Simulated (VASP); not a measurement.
## Na2CN2 (space group C2/m): computed properties

Method: r2SCAN meta-GGA, VASP's PBE PAW potentials (set 64) (plane waves; VASP).

| Property | Value |
|---|---|
| space group | C2/m (12) |
| cell | a = 4.988 Å, b = 4.944 Å, c = 5.512 Å, α = 90.00°, β = 109.72°, γ = 90.00° |
| volume per atom | 12.80 Å³/atom |
| band gap (over mesh and band path) | 3.66 eV |
| smallest direct gap (over mesh and band path) | 3.85 eV |
| band-edge character | indirect, A to Γ |
| density | 2.23 g/cm³ |

Na$_{2}$CN$_{2}$ is modelled in the monoclinic space group C2/m (No. 12), Pearson symbol mS10. Conventional cell: a = 4.988 Å, b = 4.944 Å, c = 5.512 Å, α = 90.00°, β = 109.72°, γ = 90.00°. Na on 4i is surrounded by 5 N at 2.401–2.584 Å (square pyramidal). C on 2a has 2 N at 1.237 Å (linear). N on 4i is surrounded by 1 C at 1.237 Å and 5 Na at 2.401–2.584 Å. (Neighbours: up to the widest gap in distance over summed covalent radii, below 1.35, at either atom; cation-cation and far metal-metal contacts left out.)
(The calculation used a cell of 5 atoms; values per cell refer to that cell.)

The structure comes from a computed database's Na2CN2 entry (C2/m); how it stands against other phases isn't given here. It was relaxed first. Symmetry was kept, so distortions that lower it aren't found.
